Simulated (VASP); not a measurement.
Input:

```yaml
crystal:
  lattice:
    - [-1.42737, 1.42737, 1.42737]
    - [1.42737, -1.42737, 1.42737]
    - [1.42737, 1.42737, -1.42737]
  atoms:
    - { symbol: Fe, position: [0.00000, 0.00000, 0.00000], spin: 2.7 }
```

Calculation: r2SCAN meta-GGA, VASP's PBE PAW potentials (set 64) (plane waves; VASP). Settings: 480 eV cut-off, 16×16×16 Γ-centred mesh, first-order Methfessel-Paxton smearing of 0.10 eV, potentials Fe.

Each relaxation starts from this cell; other phases were not tried. The cell is not at zero pressure: at this level it is already compressed, at 0.59 GPa, so the volume changes from it are smaller than those from a cell relaxed at 0 GPa.

**Question.** The cell is relaxed at 1 GPa. What happens?

**Answer.** The volume per atom goes from 11.63 to 11.60 Å³ (-0.2 %), and the conventional cubic cell (two atoms) becomes a = 2.852 Å, b = 2.852 Å, c = 2.852 Å, α = 90.00°, β = 90.00°, γ = 90.00°, space group Im-3m.

**Question.** The cell is relaxed at 5 GPa. What happens?

**Answer.** The volume per atom goes from 11.63 to 11.40 Å³ (-2.0 %), and the conventional cubic cell (two atoms) becomes a = 2.8356 Å, b = 2.8356 Å, c = 2.8356 Å, α = 90.00°, β = 90.00°, γ = 90.00°, space group Im-3m.

Failed runs are left out, and for metals the shear rows, which the mesh's noise covers.

The compound is Fe in the bcc structure. The spin order is the one that the start imposed; others were not tried in this run.
